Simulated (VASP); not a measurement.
All values below come from LDA (Ceperley-Alder, Perdew-Zunger), VASP's LDA PAW potentials (set 64) (plane waves; VASP).

The input files of a VASP run:

File KPOINTS:
```
Automatic
0
Gamma
7 7 7
```

INCAR:
```
! general
SYSTEM  = Co
PREC    = Accurate
ENCUT   = 300
LREAL   = .False.   ! projection in real space or not
LASPH   = .True.

! electronic loop
EDIFF   = 1E-6   ! SCF stop (eV)
NELM    = 100   ! most electronic steps
ALGO    = Normal   ! blocked Davidson
LMAXMIX = 4   ! l cut-off of mixed one-centre charges

! smearing
ISMEAR  = -1   ! Fermi-Dirac
SIGMA   = 0.1   ! width (eV)

! spin
ISPIN   = 2

! ions
ISIF    = 2

! output
LWAVE   = .False.
LCHARG  = .False.
LORBIT  = 11   ! lm-projected
```

File POSCAR:
```
Co
1
    0.0000000000     1.7399670000     1.7399670000
    1.7399670000     0.0000000000     1.7399670000
    1.7399670000     1.7399670000     0.0000000000
Co
1
Direct
  0.0000000000   0.0000000000   0.0000000000
```

POTCAR, in this order: Co (LDA.64 set). Program: vasp_std. The INCAR's line for the spin-polarised start is left out here.

Output of the run:

File OSZICAR:
```
       N       E                     dE             d eps       ncg     rms          rms(c)
DAV:   1     0.110220272240E+02    0.11022E+02   -0.30676E+03   874   0.739E+02
DAV:   2    -0.871812969822E+01   -0.19740E+02   -0.18558E+02   816   0.112E+02
DAV:   3    -0.901449215638E+01   -0.29636E+00   -0.29599E+00   900   0.169E+01
DAV:   4    -0.901743865815E+01   -0.29465E-02   -0.29457E-02   868   0.147E+00
DAV:   5    -0.901752478049E+01   -0.86122E-04   -0.86116E-04   910   0.216E-01    0.119E+01
DAV:   6    -0.829140619337E+01    0.72612E+00   -0.12975E+01   874   0.526E+01    0.439E+00
DAV:   7    -0.811674541774E+01    0.17466E+00   -0.15023E+00   878   0.168E+01    0.236E+00
DAV:   8    -0.810310319059E+01    0.13642E-01   -0.13223E-02   972   0.110E+00    0.103E+00
DAV:   9    -0.809746382799E+01    0.56394E-02   -0.35421E-03  1148   0.467E-01    0.300E-01
DAV:  10    -0.809629011495E+01    0.11737E-02   -0.11213E-03   990   0.255E-01    0.341E-02
DAV:  11    -0.809628194959E+01    0.81654E-05   -0.19706E-05   968   0.396E-02    0.210E-02
DAV:  12    -0.809628119603E+01    0.75356E-06   -0.11609E-06   456   0.106E-02
   1 F= -.80962812E+01 E0= -.80714377E+01  d E =-.496870E-01  mag=     1.4239
```

**OUTCAR**
```
------------------------ aborting loop because EDIFF is reached ----------------------------------------
  FORCE on cell =-STRESS in cart. coord.  units (eV):
  Direction    XX          YY          ZZ          XY          YZ          ZX
  --------------------------------------------------------------------------------------
  Total       -0.9092604     -0.9092604     -0.9092604     -0.0000000      0.0000000      0.0000000
  in kB     -138.2756899   -138.2756899   -138.2756899     -0.0000000      0.0000000      0.0000000
  external PRESSURE =    -138.2756899 kB  Pullay stress =       0.0000000 kB
  volume of cell :       10.54
      direct lattice vectors                 reciprocal lattice vectors
     0.000000000  1.739967000  1.739967000    -0.287361772  0.287361772  0.287361772
     1.739967000  0.000000000  1.739967000     0.287361772 -0.287361772  0.287361772
     1.739967000  1.739967000  0.000000000     0.287361772  0.287361772 -0.287361772
 POSITION                                       TOTAL-FORCE (eV/Angst)
 -----------------------------------------------------------------------------------
      0.00000      0.00000      0.00000         0.000000      0.000000      0.000000
 -----------------------------------------------------------------------------------
    total drift:                               -0.000000     -0.000000      0.000000
  FREE ENERGIE OF THE ION-ELECTRON SYSTEM (eV)
  ---------------------------------------------------
  free  energy   TOTEN  =        -8.0962811960 eV

  energy  without entropy=       -8.0465941892  energy(sigma->0) =       -8.07143769

 total charge

# of ion       s       p       d       tot
------------------------------------------
    1        0.499   0.542   7.287   8.329

 magnetization (x)

# of ion       s       p       d       tot
------------------------------------------
    1       -0.016  -0.039   1.481   1.426
```
(Selected blocks of OUTCAR.)

At this cut-off the stress carries a Pulay error, which pulls relaxed volumes low.  The run has a spin-polarised start.

The structure comes from a computed database's Co entry (Fm-3m); how it stands against other phases isn't given here. The cell was not relaxed at this level. The k-mesh is coarse (spacing up to 0.45 per Å, 2π included), so the numbers may not be converged in it. The run is one of a series of settings (KPOINTS 7×7×7 Γ-centred mesh against the base run), some of them coarse on purpose.
